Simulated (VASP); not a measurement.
VASP runs on GeMo (space group Fm-3m) share one base input (PBE GGA, plane waves, VASP's PBE PAW potentials (set 64)) and change the settings named in each case.

**INCAR**
```
SYSTEM = GeMo
PREC = Accurate; ENCUT = 300; LREAL = .FALSE.
LASPH = .TRUE.
EDIFF = 1E-6; NELM = 100; ALGO = Normal
LMAXMIX = 4
ISMEAR = 0; SIGMA = 0.1
GGA = PE
ISIF = 2
LWAVE = .FALSE.; LCHARG = .FALSE.
```

File POSCAR:
```
GeMo
1
    0.0000000000     2.8430770000     2.8430770000
    2.8430770000     0.0000000000     2.8430770000
    2.8430770000     2.8430770000     0.0000000000
Ge Mo
1 1
Direct
  0.0000000000   0.0000000000   0.0000000000
  0.5000000000   0.5000000000   0.5000000000
```

### KPOINTS
```
Automatic mesh
0
Gamma
  5 5 5
```

POTCAR, in this order: Ge_d Mo_sv (PBE.64 set). Program: vasp_std.

```tsv
change	E(σ→0) (eV/atom)	pressure (GPa)	−TS (eV)
base run	-6.6772	-24.33	-0.0427
GGA = PS	-7.1712	-27.72	-0.0426
GGA_COMPAT = .FALSE., LNONCOLLINEAR = .TRUE., LSORBIT = .TRUE., MAGMOM = 0.0 0.0 0.0 0.0 0.0 0.0, program vasp_ncl	-6.7345	-24.27	-0.0425
KPOINTS 4×4×4 Γ-centred mesh	-6.7001	-24.72	-0.0125
```
 Energies of different potentials or functionals have different zeros.  At 300 eV the pressure can carry a Pulay error.

Left out are runs that ran out of time, are held back, or changed the cell or the kind of run, fixed moments of cells without a moment, rows past the twelfth, gaps on odd meshes, pressures of charged cells and columns that move by less than the noise.

The structure was generated: GeMo was put into an ordered model structure, which need not be its known phase. The cell was not relaxed at this level, its lattice was scaled by up to 2.5 %.
